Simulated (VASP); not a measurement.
Level of theory: r2SCAN meta-GGA, VASP's PBE PAW potentials (set 64) (plane waves; VASP 6.6.1).

VASP input:

**INCAR**
```
ALGO  =  Normal
LDIPOL  =  T
LWAVE  =  F
LASPH  =  T
NELMIN  =  4
PREC  =  Normal
DIPOL  =  0.5 0.5 0.5
METAGGA  =  R2SCAN
LMAXMIX  =  4
EDIFF  =  1E-6   ! SCF stop (eV)
LORBIT  =  11
SYSTEM  =  Rb(211) slab
SIGMA  =  0.1
LCHARG  =  F
IDIPOL  =  3
LREAL  =  F
ISMEAR  =  1
NELM  =  100
LMIXTAU  =  T
LVHAR  =  T
ENCUT  =  400   ! plane-wave cut-off (eV)
```

### POSCAR
```
Rb(211) slab
1
    4.9823843961     0.0000000000     0.0000000000
    0.0000000000     8.1361992487     0.0000000000
    0.0000000000     0.0000000000    24.6687526497
Rb
4
Direct
  0.4990970111   0.7500000000   0.3573491859
  0.8344208384   0.2500000000   0.4521876534
  0.1655791616   0.7500000000   0.5478123466
  0.5009029889   0.2500000000   0.6426508141
```

### KPOINTS
```
Automatic mesh
0
Gamma
6 4 1
0 0 0
```

POTCAR, in this order: Rb_sv (PBE.64 set). Program: vasp_std. Read from the step before: WAVECAR.

The resulting files:

**OUTCAR**
```
 ion  position               nearest neighbor table
   1  0.499  0.750  0.357-   2 4.98   2 4.98   3 4.98   2 5.74   2 5.74   3 5.75
   2  0.834  0.250  0.452-   1 4.98   1 4.98   3 4.98   3 4.98   4 4.98   1 5.74   1 5.74   4 5.75
                             3 5.76   3 5.76
   3  0.166  0.750  0.548-   4 4.98   4 4.98   2 4.98   2 4.98   1 4.98   4 5.74   4 5.74   1 5.75
                             2 5.76   2 5.76
   4  0.501  0.250  0.643-   3 4.98   3 4.98   2 4.98   3 5.74   3 5.74   2 5.75
  LATTYP: Found a simple orthorhombic cell.
 ALAT       =     4.9823843961
 B/A-ratio  =     1.6329930816
 C/A-ratio  =     4.9511941851
 Subroutine PRICEL returns:
 Original cell was already a primitive cell.
 Subroutine GETGRP returns: Found  4 space group operations
The static configuration has the point symmetry S_2 .
 The point group associated with its full space group is C_2h.
The dynamic configuration has the point symmetry S_2 .
 Subroutine INISYM returns: Found  4 space group operations
 Subroutine IBZKPT returns following result:
 Found     12 irreducible k-points:

 Following reciprocal coordinates:
            Coordinates               Weight
  0.000000  0.000000  0.000000      1.000000
  0.166667  0.000000  0.000000      2.000000
  0.333333  0.000000  0.000000      2.000000
  0.500000  0.000000  0.000000      1.000000
  0.000000  0.250000  0.000000      2.000000
  0.166667  0.250000  0.000000      4.000000
  0.333333  0.250000  0.000000      4.000000
  0.500000  0.250000  0.000000      2.000000
  0.000000  0.500000  0.000000      1.000000
  0.166667  0.500000  0.000000      2.000000
  0.333333  0.500000  0.000000      2.000000
  0.500000  0.500000  0.000000      1.000000
   k-points           NKPTS =     12   k-points in BZ     NKDIM =     12   number of bands    NBANDS=     22
   number of dos      NEDOS =    301   number of ions     NIONS =      4
   total plane-waves  NPLWV = 120960
   dimension x,y,z NGX =    24 NGY =   40 NGZ =  126
   dimension x,y,z NGXF=    48 NGYF=   80 NGZF=  252
...
```

### OSZICAR
```
       N       E                     dE             d eps       ncg     rms          rms(c)
DAV:   1    -0.550985576778E+02   -0.55099E+02   -0.44693E-06   336   0.136E-02    0.381E-04
DAV:   2    -0.550985562268E+02    0.14510E-05   -0.28849E-07   396   0.402E-03    0.218E-04
DAV:   3    -0.550985560848E+02    0.14200E-06   -0.32124E-07   336   0.429E-03    0.104E-04
DAV:   4    -0.550985584371E+02   -0.23523E-05   -0.44878E-07   336   0.516E-03    0.121E-04
DAV:   5    -0.550985585892E+02   -0.15210E-06   -0.45342E-08   324   0.166E-03
   1 F= -.55098559E+02 E0= -.55096234E+02  d E =-.697386E-02
```

OUTCAR:
```
------------------------ aborting loop because EDIFF is reached ----------------------------------------
  FORCE on cell =-STRESS in cart. coord.  units (eV):
  Direction    XX          YY          ZZ          XY          YZ          ZX
  --------------------------------------------------------------------------------------
  Total       -0.4290561     -0.1114225     -0.2308883      0.0000000      0.0000000      0.0999510
  in kB       -0.6874145     -0.1785162     -0.3699189      0.0000000      0.0000000      0.1601371
  external PRESSURE =      -0.4119499 kB  Pullay stress =       0.0000000 kB
  volume of cell :     1000.01
      direct lattice vectors                 reciprocal lattice vectors
     4.982384396  0.000000000  0.000000000     0.200707115  0.000000000  0.000000000
     0.000000000  8.136199249  0.000000000     0.000000000  0.122907511  0.000000000
     0.000000000  0.000000000 24.668752650     0.000000000  0.000000000  0.040537112
 POSITION                                       TOTAL-FORCE (eV/Angst)
 -----------------------------------------------------------------------------------
      2.48669      6.10215      8.81536        -0.024497      0.000000      0.036363
      4.15741      2.03405     11.15491         0.030115      0.000000     -0.013216
      0.82498      6.10215     13.51385        -0.030115      0.000000      0.013216
      2.49569      2.03405     15.85339         0.024497     -0.000000     -0.036363
 -----------------------------------------------------------------------------------
    total drift:                                0.000000     -0.000000     -0.000000
  FREE ENERGIE OF THE ION-ELECTRON SYSTEM (eV)
  ---------------------------------------------------
  free  energy   TOTEN  =       -55.0985585892 eV

  energy  without entropy=      -55.0915847250  energy(sigma->0) =      -55.09623397

 total charge

# of ion       s       p       d       tot
------------------------------------------
    1        1.962   5.385   0.003   7.350
    2        1.959   5.389   0.004   7.353
    3        1.959   5.389   0.004   7.353
    4        1.962   5.385   0.003   7.350
--------------------------------------------------
tot          7.842  21.548   0.015  29.405
```
(Selected blocks of OUTCAR.)

### OUTCAR
```
 val. band max:       -1.2369579153   @ k =   0.1667   0.2500   0.0000

 cond. band min:      -1.2194725412   @ k =   0.3333   0.2500   0.0000


 Fermi energy:        -1.2314402264

 k-point     1 :       0.0000    0.0000    0.0000
  band No.  band energies     occupation
      1     -31.6595      2.00000
      2     -31.6595      2.00000
      3     -31.3950      2.00000
      4     -31.3933      2.00000
      5     -15.2072      2.00000
      6     -15.2066      2.00000
      7     -15.1859      2.00000
      8     -15.1851      2.00000
      9     -15.1388      2.00000
     10     -15.1386      2.00000
     11     -14.9387      2.00000
     12     -14.9344      2.00000
     13     -14.9236      2.00000
     14     -14.8988      2.00000
     15     -14.8977      2.00000
     16     -14.8947      2.00000
     17      -2.9714      2.00000
     18      -2.1622      2.00000
     19      -1.1154     -0.06950
     20      -0.5338     -0.00000
     21      -0.3837     -0.00000
     22      -0.1662     -0.00000

 k-point     2 :       0.1667    0.0000    0.0000
  band No.  band energies     occupation
      1     -31.6590      2.00000
      2     -31.6590      2.00000
      3     -31.3946      2.00000
      4     -31.3929      2.00000
      5     -15.2056      2.00000
      6     -15.2052      2.00000
      7     -15.1842      2.00000
      8     -15.1835      2.00000
      9     -15.1535      2.00000
     10     -15.1532      2.00000
     11     -14.9362      2.00000
     12     -14.9340      2.00000
     13     -14.9227      2.00000
     14     -14.9112      2.00000
     15     -14.9078      2.00000
     16     -14.8987      2.00000
     17      -2.7531      2.00000
     18      -1.9516      2.00000
     19      -0.9315     -0.00019
     20      -0.3347     -0.00000
     21      -0.3059     -0.00000
     22      -0.0165     -0.00000

 k-point     3 :       0.3333    0.0000    0.0000
  band No.  band energies     occupation
      1     -31.6582      2.00000
...
```

This is a static run: the electronic loop converged and the atoms were held fixed, with forces of up to 0.044 eV/Å left on them, so the slab is not fully relaxed.

The cell is a thin slab with vacuum, built from Rb (bcc): (211) face.
